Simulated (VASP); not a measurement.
# A VASP study of LiVO2 (PBEsol + U): structure first, properties next, part 3 of 13

Aim: relax LiVO2, then compute properties on the relaxed cell. The start is a cell from a database of measured crystal structures.

VASP 6.6.1, plane waves and PAW; the level of theory is named at each step.

So far, gap on the k-mesh (eV): step 2 (magnetic order: ferromagnetic) 2.04; step 3 (magnetic order: antiferromagnetic, q = (0, 0, 1/2)) 2.11.

## (4) Magnetic order: antiferromagnetic, q = (1/2, 1/2, 1/2)

Level of this step: PBEsol, DFT+U (V d 4 eV), spin-polarised from an antiferromagnetic start; plane waves and PAW (Li_sv, V_sv, O) (VASP).

Next, a pattern with opposite moments, which needs a doubled cell; q is given in the reciprocal vectors of the primitive cell.

File INCAR:

```
SYSTEM = LiVO2
PREC = Accurate
ENCUT = 650
EDIFF = 1E-06
NELM = 100
ISMEAR = 0
SIGMA = 0.05
LREAL = .FALSE.
ALGO = Normal
GGA = PS
NBANDS = 40
ISPIN = 2
MAGMOM = 0 0 2 -2 0 0 0 0
LDAU = .TRUE.
LDAUTYPE = 2
LDAUL = -1 2 -1
LDAUU = 0 4 0
LDAUJ = 0 0 0
LDAUPRINT = 1
LASPH = .TRUE.
LMAXMIX = 4
LORBIT = 11
LWAVE = .FALSE.
LCHARG = .FALSE.
KPAR = 8
ISIF = 2
```

File POSCAR:

```
LiVO2
1.0
   -5.6746000000      0.0000000000      0.0000000000
   -1.4186500000     -2.4571738782      0.0000000000
   -1.4186500000      0.8190579594      4.9244666667
Li V O
2 2 4
Direct
    0.0000000000      0.0000000000      0.0000000000
    0.5000000000      0.0000000000      0.0000000000
    0.5000000000      0.5000000000      0.5000000000
    0.0000000000      0.5000000000      0.5000000000
    0.7582000000      0.2418000000      0.7254000000
    0.2582000000      0.2418000000      0.7254000000
    0.7418000000      0.7582000000      0.2746000000
    0.2418000000      0.7582000000      0.2746000000
```

File KPOINTS:

```
Automatic mesh
0
Gamma
9 9 5
0 0 0
```

PAW data sets: Li_sv, V_sv and O (PBE family, release 64).

On the command line:

```
mpirun -np 8 vasp_std
```

The program printed:

```text
[... set-up lines as in an earlier step ...]
 entering main loop
       N       E                     dE             d eps       ncg     rms          rms(c)
DAV:   1     0.790332336551E+03    0.79033E+03   -0.34684E+04 18408   0.184E+03
DAV:   2    -0.209107279939E+01   -0.79242E+03   -0.75406E+03 19400   0.532E+02
DAV:   3    -0.646268941502E+02   -0.62536E+02   -0.61527E+02 24728   0.154E+02
DAV:   4    -0.670605279720E+02   -0.24336E+01   -0.24197E+01 30112   0.250E+01
DAV:   5    -0.671305061660E+02   -0.69978E-01   -0.69970E-01 23880   0.321E+00    0.432E+01
DAV:   6    -0.559423326417E+02    0.11188E+02   -0.69076E+01 23792   0.631E+01    0.156E+01
DAV:   7    -0.558609321267E+02    0.81401E-01   -0.11016E+01 19552   0.301E+01    0.153E+01
DAV:   8    -0.560329878356E+02   -0.17206E+00   -0.22012E+00 21784   0.695E+00    0.665E+00
DAV:   9    -0.563858596306E+02   -0.35287E+00   -0.27607E+00 22960   0.559E+00    0.221E+00
DAV:  10    -0.565069065696E+02   -0.12105E+00   -0.25038E-01 20880   0.315E+00    0.173E+00
DAV:  11    -0.565714546428E+02   -0.64548E-01   -0.21809E-01 23336   0.195E+00    0.778E-01
DAV:  12    -0.565945478626E+02   -0.23093E-01   -0.64682E-02 20088   0.997E-01    0.593E-01
DAV:  13    -0.566105527410E+02   -0.16005E-01   -0.56960E-02 21856   0.663E-01    0.468E-01
DAV:  14    -0.566282019147E+02   -0.17649E-01   -0.17414E-01 23464   0.108E+00    0.357E-01
DAV:  15    -0.566378112588E+02   -0.96093E-02   -0.71177E-02 22432   0.707E-01    0.277E-01
DAV:  16    -0.566468902231E+02   -0.90790E-02   -0.14963E-01 23608   0.974E-01    0.231E-01
DAV:  17    -0.566505149156E+02   -0.36247E-02   -0.67413E-02 22280   0.673E-01    0.151E-01
DAV:  18    -0.566520495335E+02   -0.15346E-02   -0.78030E-02 22680   0.716E-01    0.851E-02
DAV:  19    -0.566523057689E+02   -0.25624E-03   -0.13597E-03 19248   0.214E-01    0.501E-02
DAV:  20    -0.566522874765E+02    0.18292E-04   -0.98572E-04 24088   0.928E-02    0.291E-02
DAV:  21    -0.566523412291E+02   -0.53753E-04   -0.18405E-03 24312   0.126E-01    0.126E-02
DAV:  22    -0.566523459369E+02   -0.47079E-05   -0.37517E-05 21128   0.290E-02    0.555E-03
DAV:  23    -0.566523469628E+02   -0.10259E-05   -0.19896E-05 15928   0.114E-02    0.285E-03
DAV:  24    -0.566523472275E+02   -0.26463E-06   -0.11276E-06 12624   0.582E-03
   1 F= -.56652347E+02 E0= -.56652347E+02  d E =-.557135E-24  mag=    -0.0000
```

It took 92 s on 8 MPI ranks of Intel Xeon 6975P-C (Granite Rapids), shared host; peak memory 5.6 GiB; 12 min of CPU time.

Parts of OUTCAR (step 4):

```text
  LATTYP: Found a simple monoclinic cell.
 ALAT       =     4.9143477563
 B/A-ratio  =     0.5773502692
 C/A-ratio  =     1.0560461448
 COS(beta)  =    -0.3156427728

 Subroutine GETGRP returns: Found  4 space group operations
 (whereof  4 operations were pure point group operations)

The static configuration has the point symmetry C_2h.

 Found    115 irreducible k-points:

   k-points           NKPTS =    115   k-points in BZ     NKDIM =    115   number of bands    NBANDS=     40

   dimension x,y,z NGX =    48 NGY =   24 NGZ =   48
   dimension x,y,z NGXF=    96 NGYF=   48 NGZF=   96

   ENCUT  =  650.0 eV  47.77 Ry    6.91 a.u.  11.80  5.90 10.79*2*pi/ulx,y,z

   NELECT =      56.0000    total number of electrons

atom =   3  type =  2  l = 2

 onsite density matrix

spin component  1

  0.6059 -0.0098  0.1117 -0.3073  0.0079
 -0.0098  0.5405  0.0482  0.0145 -0.3186
  0.1117  0.0482  0.1380 -0.0836 -0.0645
 -0.3073  0.0145 -0.0836  0.5237 -0.0098
  0.0079 -0.3186 -0.0645 -0.0098  0.6150

spin component  2

  0.1165  0.0003 -0.0027  0.0747 -0.0006
  0.0003  0.1726  0.0033  0.0070  0.0751
 -0.0027  0.0033  0.0787 -0.0057  0.0015
  0.0747  0.0070 -0.0057  0.1645  0.0003
 -0.0006  0.0751  0.0015  0.0003  0.1158

 occupancies and eigenvectors

  o =  0.0609  v =  0.0000  0.0000  0.0000  0.0000  0.0000 -0.6884 -0.3003  0.0858  0.5202  0.3975      0.0000  0.0000  0.0000  0.0000  0.0000  0.0000  0.0000  0.0000  0.0000  0.0000
  o =  0.0648  v =  0.0000  0.0000  0.0000  0.0000  0.0000 -0.4148  0.4836  0.0000  0.2792 -0.7184      0.0000  0.0000  0.0000  0.0000  0.0000  0.0000  0.0000  0.0000  0.0000  0.0000
  o =  0.0785  v =  0.0000  0.0000  0.0000  0.0000  0.0000  0.0863  0.0052  0.9950 -0.0089 -0.0498      0.0000  0.0000  0.0000  0.0000  0.0000  0.0000  0.0000  0.0000  0.0000  0.0000
  o =  0.1032  v = -0.1776 -0.0392  0.9756  0.0678  0.1026  0.0000  0.0000  0.0000  0.0000  0.0000      0.0000  0.0000  0.0000  0.0000  0.0000  0.0000  0.0000  0.0000  0.0000  0.0000
  o =  0.2167  v =  0.0000  0.0000  0.0000  0.0000  0.0000 -0.5183  0.3997  0.0516 -0.6924  0.2993      0.0000  0.0000  0.0000  0.0000  0.0000  0.0000  0.0000  0.0000  0.0000  0.0000
  o =  0.2273  v =  0.0000  0.0000  0.0000  0.0000  0.0000  0.2792  0.7184  0.0000  0.4148  0.4836      0.0000  0.0000  0.0000  0.0000  0.0000  0.0000  0.0000  0.0000  0.0000  0.0000
  o =  0.2545  v = -0.5533  0.3829 -0.0728 -0.6633  0.3194  0.0000  0.0000  0.0000  0.0000  0.0000      0.0000  0.0000  0.0000  0.0000  0.0000  0.0000  0.0000  0.0000  0.0000  0.0000
  o =  0.2580  v = -0.3338 -0.6447  0.0000 -0.3722 -0.5782  0.0000  0.0000  0.0000  0.0000  0.0000      0.0000  0.0000  0.0000  0.0000  0.0000  0.0000  0.0000  0.0000  0.0000  0.0000
  o =  0.8970  v = -0.6421 -0.3191 -0.2071  0.5527  0.3707  0.0000  0.0000  0.0000  0.0000  0.0000      0.0000  0.0000  0.0000  0.0000  0.0000  0.0000  0.0000  0.0000  0.0000  0.0000
  o =  0.9104  v =  0.3722 -0.5782 -0.0000 -0.3338  0.6447  0.0000  0.0000  0.0000  0.0000  0.0000      0.0000  0.0000  0.0000  0.0000  0.0000  0.0000  0.0000  0.0000  0.0000  0.0000

atom =   4  type =  2  l = 2

 onsite density matrix

spin component  1

spin component  2

 occupancies and eigenvectors

  o =  0.0609  v = -0.6884 -0.3003  0.0858  0.5202  0.3975  0.0000  0.0000  0.0000  0.0000  0.0000      0.0000  0.0000  0.0000  0.0000  0.0000  0.0000  0.0000  0.0000  0.0000  0.0000
  o =  0.0648  v = -0.4148  0.4836  0.0000  0.2792 -0.7184  0.0000  0.0000  0.0000  0.0000  0.0000      0.0000  0.0000  0.0000  0.0000  0.0000  0.0000  0.0000  0.0000  0.0000  0.0000
  o =  0.0785  v =  0.0863  0.0052  0.9950 -0.0089 -0.0498  0.0000  0.0000  0.0000  0.0000  0.0000      0.0000  0.0000  0.0000  0.0000  0.0000  0.0000  0.0000  0.0000  0.0000  0.0000
  o =  0.1032  v =  0.0000  0.0000  0.0000  0.0000  0.0000 -0.1776 -0.0392  0.9756  0.0678  0.1026      0.0000  0.0000  0.0000  0.0000  0.0000  0.0000  0.0000  0.0000  0.0000  0.0000
  o =  0.2167  v = -0.5183  0.3997  0.0516 -0.6924  0.2993  0.0000  0.0000  0.0000  0.0000  0.0000      0.0000  0.0000  0.0000  0.0000  0.0000  0.0000  0.0000  0.0000  0.0000  0.0000
  o =  0.2273  v =  0.2792  0.7184  0.0000  0.4148  0.4836  0.0000  0.0000  0.0000  0.0000  0.0000      0.0000  0.0000  0.0000  0.0000  0.0000  0.0000  0.0000  0.0000  0.0000  0.0000
  o =  0.2545  v =  0.0000  0.0000  0.0000  0.0000  0.0000 -0.5533  0.3829 -0.0728 -0.6633  0.3194      0.0000  0.0000  0.0000  0.0000  0.0000  0.0000  0.0000  0.0000  0.0000  0.0000
  o =  0.2580  v =  0.0000  0.0000  0.0000  0.0000  0.0000 -0.3338 -0.6447  0.0000 -0.3722 -0.5782      0.0000  0.0000  0.0000  0.0000  0.0000  0.0000  0.0000  0.0000  0.0000  0.0000
  o =  0.8970  v =  0.0000  0.0000  0.0000  0.0000  0.0000 -0.6421 -0.3191 -0.2071  0.5527  0.3707      0.0000  0.0000  0.0000  0.0000  0.0000  0.0000  0.0000  0.0000  0.0000  0.0000
  o =  0.9104  v =  0.0000  0.0000  0.0000  0.0000  0.0000  0.3722 -0.5782 -0.0000 -0.3338  0.6447      0.0000  0.0000  0.0000  0.0000  0.0000  0.0000  0.0000  0.0000  0.0000  0.0000

 E-fermi :   6.9374

 spin component 1
 k-point     1 :       0.0000    0.0000    0.0000
  band No.  band energies     occupation
    ...
     24       4.1042      1.00000
     25       4.6545      1.00000
     26       4.6766      1.00000
     27       5.5869      1.00000
     28       5.8837      1.00000
     29       8.3770      0.00000
     30       9.4971      0.00000
     31      10.9591      0.00000
     32      11.1051      0.00000
     33      11.5940      0.00000
    ...

 k-point     2 :       0.1111    0.0000   -0.0000
  band No.  band energies     occupation
    ...
     24       4.1613      1.00000
     25       4.4455      1.00000
     26       4.5615      1.00000
     27       5.6569      1.00000
     28       5.9596      1.00000
     29       8.4305      0.00000
     30       9.4928      0.00000
     31      10.9622      0.00000
     32      11.0272      0.00000
     33      11.5062      0.00000
    ...

 k-point     3 :       0.2222    0.0000   -0.0000
  band No.  band energies     occupation
    ...
     24       3.8419      1.00000
     25       4.3166      1.00000
     26       4.3600      1.00000
     27       5.7606      1.00000
     28       6.1171      1.00000
     29       8.5654      0.00000
     30       9.4728      0.00000
     31      10.8718      0.00000
     32      10.9773      0.00000
     33      11.3135      0.00000
    ...

 k-point     4 :       0.3333    0.0000   -0.0000
  band No.  band energies     occupation
    ...
     24       3.7692      1.00000
     25       4.1703      1.00000
     26       4.3538      1.00000
     27       5.8282      1.00000
     28       6.2601      1.00000
     29       8.7254      0.00000
     30       9.4295      0.00000
     31      10.7719      0.00000
     32      11.0123      0.00000
     33      11.1141      0.00000
    ...

  Total        9.1007657      8.7364077      3.9007420     -0.3155432      0.7029797     -1.2176279
  in kB      212.3528864    203.8511340     91.0180374     -7.3627336     16.4029907    -28.4115444
  external PRESSURE =     169.0740193 kB  Pullay stress =       0.0000000 kB

  energy-cutoff  :      650.00
  volume of cell :       68.66
      direct lattice vectors                 reciprocal lattice vectors
    -5.674600000  0.000000000  0.000000000    -0.176223875  0.101742902 -0.067689225
    -1.418650000 -2.457173878  0.000000000     0.000000000 -0.406971606  0.067689225
    -1.418650000  0.819057959  4.924466667     0.000000000  0.000000000  0.203067676

 POSITION                                       TOTAL-FORCE (eV/Angst)
 -----------------------------------------------------------------------------------
      0.00000      0.00000      0.00000        -0.000000     -0.000000      0.000000
     -2.83730      0.00000      0.00000         0.000000     -0.000000      0.000000
     -4.25595     -0.81906      2.46223        -0.000000     -0.000000     -0.000000
     -1.41865     -0.81906      2.46223         0.000000     -0.000000     -0.000000
     -5.67460      0.00000      3.57221        -0.272917      0.157569      1.342795
     -2.83730      0.00000      3.57221        -0.272917      0.157569      1.342795
     -5.67460     -1.63812      1.35226         0.272917     -0.157569     -1.342795
     -2.83730     -1.63812      1.35226         0.272917     -0.157569     -1.342795
 -----------------------------------------------------------------------------------
    total drift:                                0.000000     -0.000000     -0.000000

  FREE ENERGIE OF THE ION-ELECTRON SYSTEM (eV)
  ---------------------------------------------------
  free  energy   TOTEN  =       -56.6523472275 eV

  energy  without entropy=      -56.6523472275  energy(sigma->0) =      -56.65234723

 total charge
# of ion       s       p       d       tot
------------------------------------------
    1        2.017   0.057   0.000   2.074
    2        2.017   0.057   0.000   2.074
    3        2.267   6.312   3.037  11.616
    4        2.267   6.312   3.037  11.616
    5        1.546   3.539   0.000   5.085
    6        1.546   3.539   0.000   5.085
    7        1.546   3.539   0.000   5.085
    8        1.546   3.539   0.000   5.085
--------------------------------------------------
tot         14.752  26.895   6.074  47.721

 magnetization (x)
# of ion       s       p       d       tot
------------------------------------------
    1       -0.001  -0.001   0.000  -0.001
    2        0.001   0.001   0.000   0.001
    3        0.012   0.016   1.769   1.798
    4       -0.012  -0.016  -1.769  -1.798
    5        0.000   0.004   0.000   0.004
    6       -0.000  -0.004   0.000  -0.004
    7       -0.000  -0.004   0.000  -0.004
    8        0.000   0.004   0.000   0.004
--------------------------------------------------
tot          0.000   0.000   0.000   0.000

[... 6 further parts left out ...]
```

At this level the cell is under a pressure of 16.9 GPa, so at these settings it is away from equilibrium.

Numbers from this step:

```yaml
scf_cycles: 24
irreducible_k_points: 115
symmetry_operations: 4
free_energy_toten: -56.6523 eV
fermi_energy: 6.937 eV
pressure: 16.91 GPa
valence_top_at_k: 0.4444, 0.4444, 0
conduction_bottom_at_k: 0, 0, 0
least_direct_gap_at_k: 0.4444, 0.2222, 0.2
gap_on_the_k_mesh: 1.782 eV
least_direct_gap_on_the_k_mesh: 2.336 eV
```

Spin moment in the PAW sphere by atom:

| atom | spin moment in the PAW sphere (μB) |
| --- | --- |
| Li1 | 0.00 |
| Li2 | 0.00 |
| V3 | 1.80 |
| V4 | -1.80 |
| O5 | 0.00 |
| O6 | 0.00 |
| O7 | 0.00 |
| O8 | 0.00 |

Force by atom:

| atom | x (eV/Å) | y (eV/Å) | z (eV/Å) | size |
| --- | --- | --- | --- | --- |
| Li1 | 0.00 | 0.00 | 0.00 | 0.00 |
| Li2 | 0.00 | 0.00 | 0.00 | 0.00 |
| V3 | 0.00 | 0.00 | 0.00 | 0.00 |
| V4 | 0.00 | 0.00 | 0.00 | 0.00 |
| O5 | -0.27 | 0.16 | 1.34 | 1.38 |
| O6 | -0.27 | 0.16 | 1.34 | 1.38 |
| O7 | 0.27 | -0.16 | -1.34 | 1.38 |
| O8 | 0.27 | -0.16 | -1.34 | 1.38 |

The energy lies -14.8 meV an atom from the first pattern. The run ends antiferromagnetic with a largest moment of 1.80 μB, and the mesh shows a gap of 1.78 eV.

(Continued in part 4 of 13.)

[Lines on the potential files, build, host, timing and source positions are cut from VASP's logs without a mark.]

[Logs are printed without paths, hosts, clocks, repeated set-up lines and the standing remarks that a program may print on its own settings, such as how far it seeks lower states.]

[Hosts, paths, dates, database ids (printed as entryN), source tags and the programs' standing remarks are cut or masked in the printed files.]

[A measured line is paired with the nearest computed mode of its activity, which favours agreement.]

[In band tables of VASP the shares of atoms and orbitals are scaled to a sum of 1 inside the atoms' spheres.]
